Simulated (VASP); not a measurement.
# Ba, relaxation of the cell: which settings are enough?

Ba, Im-3m (no. 229), 1 atom in the cell. LDA; PAW potentials Ba_sv (LDA set). VASP 6.6.1. The cell is changed on purpose: volume scaled by 1.1.

Wanted: cell volume within 0.05 %; lattice lengths within 0.03 %; shortest distances from each atom, periodic images included within 0.002 Å.

What the run is for: cell; Accuracy asked: tight.

The series start from Plane-wave cutoff (eV): 280; Smearing width (eV): 0.07; k-point mesh: 8 × 8 × 8; Relaxation passes: 2; Ionic threshold (EDIFFG): -0.005; Electronic threshold (eV): 1e-6; Precision mode (PREC): Accurate; Relaxation algorithm: IBRION=2 POTIM=0.5. Each series keeps the choices made before it, and each single choice may use up half of a tolerance. Times cover all steps of a run.

## Plane-wave cutoff (eV)

| Plane-wave cutoff (eV) | Cell volume (Å³) | Lattice lengths, largest deviation against the largest value | Shortest distances from each atom, periodic images included, largest deviation (Å) | Time (s) |
|---|---|---|---|---|
| 180 | 53.78 | 0.35 % | 0.0145 | 27 |
| 210 | 53.8 | 0.34 % | 0.0141 | 33 |
| 240 | 53.77 | 0.36 % | 0.0149 | 39 |
| 280 | 54.14 | 0.13 % | 0.0052 | 35 |
| 320 | 54.22 | 0.078 % | 0.0032 | 65 |
| 390 | 54.21 | 0.085 % | 0.0035 | 85 |
| 490 | 54.27 | 0.048 % | 0.0020 | 80 |
| 650 (reference) | 54.35 | 0 % | 0.0000 | 103 |

Chosen: 650; the next looser run is off by more than half of the tolerance, so convergence isn't shown beyond this value.

## Smearing width (eV)

| Smearing width (eV) | Cell volume (Å³) | Lattice lengths, largest deviation against the largest value | Shortest distances from each atom, periodic images included, largest deviation (Å) | Time (s) |
|---|---|---|---|---|
| 0.3 | 54.42 | 0.091 % | 0.0038 | 157 |
| 0.2 | 54.3 | 0.018 % | 0.0007 | 171 |
| 0.15 | 54.22 | 0.032 % | 0.0013 | 180 |
| 0.1 | 54.28 | 0.0017 % | 0.0001 | 150 |
| 0.07 | 54.35 | 0.046 % | 0.0019 | 103 |
| 0.04 (reference) | 54.28 | 0 % | 0.0000 | 211 |

Chosen: 0.04; the next looser run is off by more than half of the tolerance, so convergence isn't shown beyond this value.

These runs use the 8 × 8 × 8 mesh.

## k-point mesh

| k-point mesh | Cell volume (Å³) | Lattice lengths, largest deviation against the largest value | Shortest distances from each atom, periodic images included, largest deviation (Å) | Time (s) |
|---|---|---|---|---|
| 3 × 3 × 3 | 45.31 | 6 % | 0.2492 | 30 |
| 4 × 4 × 4 | 55.93 | 0.81 % | 0.0337 | 83 |
| 5 × 5 × 5 | 53.37 | 0.74 % | 0.0308 | 64 |
| 7 × 7 × 7 | 55.13 | 0.33 % | 0.0138 | 132 |
| 8 × 8 × 8 | 54.28 | 0.19 % | 0.0078 | 211 |
| 10 × 10 × 10 (reference) | 54.59 | 0 % | 0.0000 | 204 |

Chosen: 10 × 10 × 10; the next looser run is off by more than half of the tolerance, so convergence isn't shown beyond this value.

## Relaxation passes

| Relaxation passes | Cell volume (Å³) | Lattice lengths, largest deviation against the largest value | Shortest distances from each atom, periodic images included, largest deviation (Å) | Time (s) |
|---|---|---|---|---|
| 1 | 54.59 | 0 % | 0.0000 | 186 |
| 2 | 54.59 | 0 % | 0.0000 | 204 |
| 3 (reference) | 54.59 | 0 % | 0.0000 | 246 |

Chosen: 1, the loosest value from which every tighter one stays within half of the tolerance.

## Ionic threshold (EDIFFG)

| Ionic threshold (EDIFFG) | Cell volume (Å³) | Lattice lengths, largest deviation against the largest value | Shortest distances from each atom, periodic images included, largest deviation (Å) | Time (s) |
|---|---|---|---|---|
| -0.05 | 54.31 | 0.17 % | 0.0069 | 117 |
| -0.02 | 54.31 | 0.17 % | 0.0069 | 122 |
| -0.01 | 54.59 | 0.0029 % | 0.0001 | 121 |
| -0.005 | 54.59 | 0.00024 % | 0.0000 | 186 |
| -0.002 (reference) | 54.58 | 0 % | 0.0000 | 212 |

Chosen: -0.01.

## Electronic threshold (eV)

| Electronic threshold (eV) | Cell volume (Å³) | Lattice lengths, largest deviation against the largest value | Shortest distances from each atom, periodic images included, largest deviation (Å) | Time (s) |
|---|---|---|---|---|
| 0.0001 | 54.68 | 0.083 % | 0.0034 | 159 |
| 1e-5 | 54.44 | 0.065 % | 0.0027 | 81 |
| 1e-6 | 54.59 | 0.024 % | 0.0010 | 121 |
| 1e-7 (reference) | 54.55 | 0 % | 0.0000 | 131 |

Chosen: 1e-7; the next looser run is off by more than half of the tolerance, so convergence isn't shown beyond this value.

## Precision mode (PREC)

| Precision mode (PREC) | Cell volume (Å³) | Lattice lengths, largest deviation against the largest value | Shortest distances from each atom, periodic images included, largest deviation (Å) | Time (s) |
|---|---|---|---|---|
| Normal | 54.57 | 0.014 % | 0.0006 | 62 |
| Accurate (reference) | 54.55 | 0 % | 0.0000 | 131 |

Chosen: Accurate; the one before it in the list is off by more than half of the tolerance.

## Relaxation algorithm

| Relaxation algorithm | Cell volume (Å³) | Lattice lengths, largest deviation against the largest value | Shortest distances from each atom, periodic images included, largest deviation (Å) | Time (s) |
|---|---|---|---|---|
| IBRION=2 POTIM=0.5 | 54.55 | 0 % | 0.0000 | 131 |
| IBRION=2 POTIM=0.2 | 54.48 | 0.042 % | 0.0017 | 176 |
| IBRION=1 POTIM=0.5 | 54.57 | 0.0097 % | 0.0004 | 117 |
| IBRION=1 POTIM=0.2 | 54.6 | 0.034 % | 0.0014 | 129 |

Chosen: IBRION=2 POTIM=0.5; no other choice that stays within half of the tolerance saves 30 % of the time.

## All choices together

| Input | Cell volume (Å³) | Lattice lengths, largest deviation against the largest value | Shortest distances from each atom, periodic images included, largest deviation (Å) | Time (s) |
|---|---|---|---|---|
| the program's defaults (naive) | 55.28 | 0.46 % | 0.0189 | 2.8 |
| chosen settings | 54.55 | 0.011 % | 0.0005 | 131 |
| reference settings throughout | 54.53 | 0 % | 0.0000 | 272 |

The chosen settings stay within the tolerance of the reference run, but the reference itself isn't shown to be converged in: Plane-wave cutoff (eV), Smearing width (eV), k-point mesh, Electronic threshold (eV).

Values of the reference run: Lattice lengths: 4.138, 4.138, 4.138 Å; Shortest distances from each atom, periodic images included: 4.138, 4.138, 4.138, 4.138 Å.

## The input

INCAR.step1:
```
SYSTEM = Ba
GGA = CA
ISMEAR = 0
SIGMA = 0.04
LWAVE = .False.
LCHARG = .False.
NSW = 80
PREC = Accurate
LASPH = .True.
LREAL = .False.
ALGO = Normal
EDIFF = 1E-7
NELM = 120
GGA_COMPAT = .False.
IBRION = 2
ISIF = 3
EDIFFG = -0.01
NELMIN = 4
ENCUT = 650
POTIM = 0.5
```

INCAR.step2, as INCAR.step1 but for:
```
- NSW = 80
- IBRION = 2
- ISIF = 3
- EDIFFG = -0.01
- NELMIN = 4
- POTIM = 0.5
+ ISIF = 2
```

KPOINTS:
```
Automatic mesh
0
Gamma
  10 10 10
  0 0 0
```

POSCAR.step1:
```
Ba
1.0
   -2.5874101094      2.5874101094      2.5874101094
    2.5874101094     -2.5874101094      2.5874101094
    2.5874101094      2.5874101094     -2.5874101094
Ba
1
Direct
    0.0000000000      0.0000000000      0.0000000000
```

Commands (each step's output is kept before the next begins):
```
cat potpaw_LDA.64/Ba_sv/POTCAR > POTCAR
cp INCAR.step1 INCAR
cp POSCAR.step1 POSCAR
mpirun -np 1 vasp_std > vasp.out
cp CONTCAR POSCAR
cp INCAR.step2 INCAR
mpirun -np 1 vasp_std > vasp.out
```

The chosen input took VASP 6.6.1 131 s on 1 core (Intel Xeon Platinum 8259CL @ 2.50GHz (Skylake/Cascade Lake)), a shared host.

## An input that fails: cell relaxed at a low cutoff

It runs to its end, but against the unchanged starting input it is off by 17 % in the cell volume, 6 % in the lattice lengths, 0.2467 Å in the shortest distances from each atom, periodic images included.

Changes against the starting input:
```
(all steps)
- PREC = Accurate
- NELM = 120
- ENCUT = 280
+ PREC = Low
+ NELM = 79
+ ENCUT = 130
```
